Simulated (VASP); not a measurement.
# BaRhO3 (Pm-3m) in VASP: single point with r2SCAN

Aim: the single point of BaRhO3 with r2SCAN.

Everything below comes from runs of VASP 6.6.1. Logs are shortened: lines on timing, memory, paths and dates and some standing lists are left out, and cuts for length are marked.

### Step 1. The cell of the first run

The structure is cubic, space group Pm-3m (No. 221). Conventional cell: a = 4.102 Å, b = 4.102 Å, c = 4.102 Å, α = 90.00°, β = 90.00°, γ = 90.00°. Ba (site symmetry m-3m) has 12 O at 2.90 Å and 8 Rh at 3.55 Å within 3.8 Å. Rh (site symmetry m-3m) has 6 O at 2.05 Å within 2.7 Å. O (site symmetry 4/mmm) has 2 Rh at 2.05 Å within 2.7 Å.

### Step 2. Single point, r2SCAN

Contents of POSCAR:

```
BaRhO3
1.0
    4.1019400000      0.0000000000      0.0000000000
    0.0000000000      4.1019400000      0.0000000000
    0.0000000000      0.0000000000      4.1019400000
Ba Rh O
1 1 3
Direct
    0.5000000000      0.5000000000      0.5000000000
    0.0000000000      0.0000000000      0.0000000000
    0.0000000000      0.5000000000      0.0000000000
    0.5000000000      0.0000000000      0.0000000000
    0.0000000000      0.0000000000      0.5000000000
```

Contents of INCAR.step1:

```
  ALGO = Normal
  EDIFF = 1E-5
  ENCUT = 770
  GGA = PE
  GGA_COMPAT = F
  ISMEAR = -1
  ISYM = 0
  LASPH = T
  LCHARG = F
  LREAL = F
  LWAVE = T
  NBANDS = 30
  NELM = 120
  PREC = Accurate
  SIGMA = 0.1
```

Contents of INCAR.step2:

```
  ALGO = Normal
  EDIFF = 1E-6
  ENCUT = 770
  GGA_COMPAT = F
  ISIF = 2
  ISMEAR = -1
  ISTART = 1
  ISYM = 0
  LASPH = T
  LCHARG = F
  LMIXTAU = T
  LREAL = F
  LWAVE = F
  METAGGA = R2SCAN
  NBANDS = 30
  NELM = 120
  PREC = Accurate
  SIGMA = 0.1
```

Contents of KPOINTS:

```
k-points
0
Gamma
  5 5 5
```

Potentials or basis: VASP PAW PBE potentials, release 64 (Ba_sv, Rh_sv_GW, O).

Run with:

```
> cat potpaw_PBE.64/Ba_sv/POTCAR potpaw_PBE.64/Rh_sv_GW/POTCAR potpaw_PBE.64/O/POTCAR > POTCAR
> cp INCAR.step1 INCAR
> mpirun -np 1 vasp_std > vasp.out
> cp INCAR.step2 INCAR
> mpirun -np 1 vasp_std > vasp.out
```

OUTCAR:

```text
EDIFF = 1E-6
   ENCUT = 770
   ISIF = 2
   ISMEAR = -1
   ISTART = 1
   ISYM = 0
   LASPH = T
   LREAL = F
   METAGGA = R2SCAN
   NELM = 120
   PREC = Accurate

 ion  position               nearest neighbor table
   1  0.500  0.500  0.500-   3 2.90   4 2.90   5 2.90   3 2.90   4 2.90   4 2.90   5 2.90   4 2.90
                             3 2.90   5 2.90   3 2.90   5 2.90   2 3.55   2 3.55   2 3.55   2 3.55
   2  0.000  0.000  0.000-   3 2.05   4 2.05   5 2.05   5 2.05   3 2.05   4 2.05   1 3.55   1 3.55
                             1 3.55   1 3.55   1 3.55   1 3.55   1 3.55   1 3.55
   3  0.000  0.500  0.000-   2 2.05   2 2.05   1 2.90   1 2.90   1 2.90   1 2.90
   4  0.500  0.000  0.000-   2 2.05   2 2.05   1 2.90   1 2.90   1 2.90   1 2.90
   5  0.000  0.000  0.500-   2 2.05   2 2.05   1 2.90   1 2.90   1 2.90   1 2.90

IMPORTANT INFORMATION: All symmetrisations will be switched off!
NOSYMM: (Re-)initialisation of all symmetry stuff for point group C_1.

----------------------------------------------------------------------------------------

                                     Primitive cell

  volume of cell :      69.0189

  direct lattice vectors                    reciprocal lattice vectors
     4.101940000  0.000000000  0.000000000     0.243787086  0.000000000  0.000000000
     0.000000000  4.101940000  0.000000000     0.000000000  0.243787086  0.000000000
     0.000000000  0.000000000  4.101940000     0.000000000  0.000000000  0.243787086

  length of vectors
     4.101940000  4.101940000  4.101940000     0.243787086  0.243787086  0.243787086

  position of ions in fractional coordinates (direct lattice)
     0.500000000  0.500000000  0.500000000
     0.000000000  0.000000000  0.000000000
     0.000000000  0.500000000  0.000000000
     0.500000000  0.000000000  0.000000000
     0.000000000  0.000000000  0.500000000

  ion indices of the primitive-cell ions
   primitive index   ion index
                 1           1
                 2           2
                 3           3
                 4           4
                 5           5

----------------------------------------------------------------------------------------

 KPOINTS: k-points

Automatic generation of k-mesh.
 Grid dimensions read from file:
 generate k-points for:    5    5    5

 Generating k-lattice:

  Cartesian coordinates                     Fractional coordinates (reciprocal lattice)
     0.048757417  0.000000000  0.000000000     0.200000000  0.000000000  0.000000000
     0.000000000  0.048757417  0.000000000     0.000000000  0.200000000  0.000000000
     0.000000000  0.000000000  0.048757417     0.000000000  0.000000000  0.200000000

  Length of vectors
     0.048757417  0.048757417  0.048757417

  Shift w.r.t. Gamma in fractional coordinates (k-lattice)
     0.000000000  0.000000000  0.000000000

 Subroutine IBZKPT returns following result:
 ===========================================

 Found     63 irreducible k-points:

 Following reciprocal coordinates:
            Coordinates               Weight
  0.000000  0.000000  0.000000      1.000000
  0.200000  0.000000  0.000000      2.000000
  0.000000  0.200000  0.000000      2.000000
  0.000000  0.000000  0.200000      2.000000
  0.400000  0.000000  0.000000      2.000000
  0.000000  0.400000  0.000000      2.000000
[... 16 lines left out ...]
  0.000000 -0.200000  0.400000      2.000000
  0.400000 -0.200000  0.000000      2.000000
 [... further k-points ...]
   k-points           NKPTS =     63   k-points in BZ     NKDIM =     63   number of bands    NBANDS=     30
   number of dos      NEDOS =    301   number of ions     NIONS =      5
   total plane-waves  NPLWV =  64000
   dimension x,y,z NGX =    40 NGY =   40 NGZ =   40
   dimension x,y,z NGXF=    80 NGYF=   80 NGZF=   80
   ions per type =               1   1   3
   NGX,Y,Z   is equivalent  to a cutoff of  16.21, 16.21, 16.21 a.u.
   NGXF,Y,Z  is equivalent  to a cutoff of  32.42, 32.42, 32.42 a.u.
 SYSTEM =  unknown system
   PREC   = accura    normal or accurate (medium, high low for compatibility)
   ISTART =      1    job   : 0-new  1-cont  2-samecut
   ICHARG =      0    charge: 1-file 2-atom 10-const
   ISPIN  =      1    spin polarized calculation?
   LNONCOLLINEAR =      F non collinear calculations
   LSORBIT =      F    spin-orbit coupling
   LASPH  =      T    aspherical Exc in radial PAW
   ENCUT  =  770.0 eV  56.59 Ry    7.52 a.u.   9.28  9.28  9.28*2*pi/ulx,y,z
   NELM   =    120;   NELMIN=  2; NELMDL=  0     # of ELM steps
   EDIFF  = 0.1E-05   stopping-criterion for ELM
   LREAL  =      F    real-space projection
   EDIFFG = 0.1E-04   stopping-criterion for IOM
   NSW    =      0    number of steps for IOM
   IBRION =     -1    ionic relax: 0-MD 1-quasi-New 2-CG
   NFREE  =      0    steps in history (QN), initial steepest desc. (CG)
   ISIF   =      2    stress and relaxation
   ISYM   =      0    0-nonsym 1-usesym 2-fastsym
   POTIM  = 0.5000    time-step for ionic-motion
   TEBEG  =    0.0;   TEEND  =   0.0 temperature during run
   PSTRESS=    0.0 pullay stress
   NELECT =      45.0000    total number of electrons
   NUPDOWN=      -1.0000    fix difference up-down
   EMIN   =  10.00;   EMAX   =-10.00  energy-range for DOS
   EFERMI =   0.00;   METHOD = LEGACY
   ISMEAR =    -1;   SIGMA  =   0.10  broadening in eV -4-tet -1-fermi 0-gaus
   EFERMI_NEDOS =   21; number of points for ismear=-14 and -15
   IALGO  =     38    algorithm
   IMIX   =      4    mixing-type and parameters
     AMIX     =   0.40;   BMIX     =  1.00
     AMIX_MAG =   1.60;   BMIX_MAG =  1.00
  volume/ion in A,a.u.               =      13.80        93.15
  Fermi-wavevector in a.u.,A,eV,Ry     =   1.419569  2.682596 27.418118  2.015175
  Thomas-Fermi vector in A             =   2.540575
   LORBIT       =      0    0 simple, 1 ext, 2 COOP (PROOUT), +10 PAW based schemes
   METAGGA = R2SCAN    functional components
   LHFCALC =     F    Hartree Fock is set to
   AEXX    =    0.0000 exact exchange contribution
   IVDW    =     0    specifies the selected vdW correction
   LEPSILON=     F    determine dielectric tensor
   LRPA    =     F    only Hartree local field effects (RPA)
 non-spin polarized calculation
  energy-cutoff  :      770.00
  volume of cell :       69.02
 maximum number of plane-waves:      3407
 NGX is ok and might be reduce to    40
   NGX = 19   NGY = 19   NGZ = 19

 number of electron      45.0000003 magnetization

 Free energy of the ion-electron system (eV)
  ---------------------------------------------------
  ext. energy  EPLUGINS =         0.00000000
  ---------------------------------------------------
  free energy    TOTEN  =       -76.35906704 eV

  energy without entropy =      -76.17391556  energy(sigma->0) =      -76.26649130

 E-fermi :   3.7928     XC(G=0): -11.8405

 val. band max:        3.7440698198   @ k =   0.2000   0.4000   0.4000
 cond. band min:       3.8634161628   @ k =   0.4000  -0.2000   0.4000
 fundamental gap:      0.1193463431
 Fermi energy:         3.7928005037

 k-point     1 :       0.0000    0.0000    0.0000
  band No.  band energies     occupation
      1     -78.0502      2.00000
      2     -45.0577      2.00000
      3     -45.0577      2.00000
      4     -45.0577      2.00000
      5     -22.6662      2.00000
      6     -15.1159      2.00000
[... 22 lines left out ...]
     29      11.7495      0.00000
     30      11.7495      0.00000

 k-point     2 :       0.2000    0.0000    0.0000
  band No.  band energies     occupation
      1     -78.0502      2.00000
      2     -45.0599      2.00000
      3     -45.0576      2.00000
      4     -45.0576      2.00000
      5     -22.6370      2.00000
      6     -15.1167      2.00000
[... 22 lines left out ...]
     29      11.6973      0.00000
     30      12.1244      0.00000

 k-point     3 :       0.0000    0.2000    0.0000
  band No.  band energies     occupation
      1     -78.0502      2.00000
      2     -45.0599      2.00000
      3     -45.0576      2.00000
      4     -45.0576      2.00000
      5     -22.6370      2.00000
      6     -15.1167      2.00000
[... 22 lines left out ...]
     29      11.6973      0.00000
     30      12.1244      0.00000

 k-point     4 :       0.0000    0.0000    0.2000
  band No.  band energies     occupation
      1     -78.0502      2.00000
      2     -45.0599      2.00000
      3     -45.0576      2.00000
      4     -45.0576      2.00000
      5     -22.6370      2.00000
      6     -15.1167      2.00000
[... 22 lines left out ...]
     29      11.6973      0.00000
     30      12.1244      0.00000

 k-point     5 :       0.4000    0.0000    0.0000
  band No.  band energies     occupation
      1     -78.0501      2.00000
      2     -45.0636      2.00000
      3     -45.0575      2.00000
      4     -45.0574      2.00000
      5     -22.5887      2.00000
      6     -15.1911      2.00000
[... 22 lines left out ...]
     29      12.6897      0.00000
     30      12.6897      0.00000
[... 526 lines left out ...]
     29      12.0714      0.00000
     30      12.7385      0.00000

 k-point    22 :       0.4000    0.0000    0.2000
  band No.  band energies     occupation
      1     -78.0501      2.00000
      2     -45.0635      2.00000
      3     -45.0597      2.00000
      4     -45.0573      2.00000
      5     -22.5670      2.00000
      6     -15.0613      2.00000
[... 22 lines left out ...]
     29      12.0714      0.00000
     30      12.7385      0.00000

 k-point    23 :       0.0000   -0.2000    0.4000
  band No.  band energies     occupation
      1     -78.0501      2.00000
      2     -45.0635      2.00000
      3     -45.0597      2.00000
      4     -45.0574      2.00000
      5     -22.5670      2.00000
      6     -15.0613      2.00000
[... 22 lines left out ...]
     29      12.0714      0.00000
     30      12.7385      0.00000

 k-point    24 :       0.4000   -0.2000    0.0000
  band No.  band energies     occupation
      1     -78.0501      2.00000
      2     -45.0635      2.00000
      3     -45.0597      2.00000
      4     -45.0574      2.00000
      5     -22.5670      2.00000
      6     -15.0613      2.00000
[... 22 lines left out ...]
     29      12.0714      0.00000
     30      12.7385      0.00000

 [... further k-points ...]

------------------------ aborting loop because EDIFF is reached ----------------------------------------

  FORCE on cell =-STRESS in cart. coord.  units (eV):
  Direction    XX          YY          ZZ          XY          YZ          ZX
  --------------------------------------------------------------------------------------
  -------------------------------------------------------------------------------------
  Total       -3.5623557     -3.5615372     -3.5621120      0.0000052      0.0000007      0.0000023
  in kB      -82.6951336    -82.6761337    -82.6894762      0.0001196      0.0000166      0.0000524
  external PRESSURE =     -82.6869145 kB  Pullay stress =       0.0000000 kB

 VOLUME and BASIS-vectors are now :
 -----------------------------------------------------------------------------
  energy-cutoff  :      770.00
  volume of cell :       69.02
      direct lattice vectors                 reciprocal lattice vectors
     4.101940000  0.000000000  0.000000000     0.243787086  0.000000000  0.000000000
     0.000000000  4.101940000  0.000000000     0.000000000  0.243787086  0.000000000
     0.000000000  0.000000000  4.101940000     0.000000000  0.000000000  0.243787086

 POSITION                                       TOTAL-FORCE (eV/Angst)
 -----------------------------------------------------------------------------------
      2.05097      2.05097      2.05097         0.000000      0.000001      0.000001
      0.00000      0.00000      0.00000        -0.000001     -0.000005     -0.000003
      0.00000      2.05097      0.00000         0.000002      0.000002      0.000001
      2.05097      0.00000      0.00000        -0.000001      0.000001      0.000001
      0.00000      0.00000      2.05097         0.000000      0.000001      0.000000
 -----------------------------------------------------------------------------------
    total drift:                                0.000000     -0.000005     -0.000005

  FREE ENERGIE OF THE ION-ELECTRON SYSTEM (eV)
  ---------------------------------------------------
  free  energy   TOTEN  =       -76.3590670389 eV

  energy  without entropy=      -76.1739155580  energy(sigma->0) =      -76.26649130
```

It took 12 min on 1 thread of Intel Xeon Platinum 8259CL at 2.50GHz (Skylake/Cascade Lake), shared host; peak memory 0.47 GiB.

Results:

```yaml
Free_energy: -76.3591 eV
Pressure: -8.3 GPa
Band_gap_on_the_k_mesh: zero (an odd number of electrons rules out a gap without spin polarisation)
```

Levels at points of the mesh, in eV from the Fermi level:
| k point | band 19 | band 20 | band 21 | band 22 | band 23 | band 24 | band 25 | band 26 | band 27 | band 28 |
| --- | --- | --- | --- | --- | --- | --- | --- | --- | --- | --- |
| (0.00, 0.00, 0.00) | -2.02 | -2.02 | -1.35 | -1.35 | -1.35 | -0.58 | -0.58 | 4.74 | 4.74 | 6.29 |

Caveat: the cell stands under tension; the PAW data sets were made with another functional, which shifts forces and pressure a little; spin-orbit coupling is left out, which moves the levels of the heavy elements; an odd number of electrons without spin polarisation forces a metal; a magnetic or distorted state may lie lower.

The gap in the log of VASP goes by the Fermi energy; the results here count the filled bands.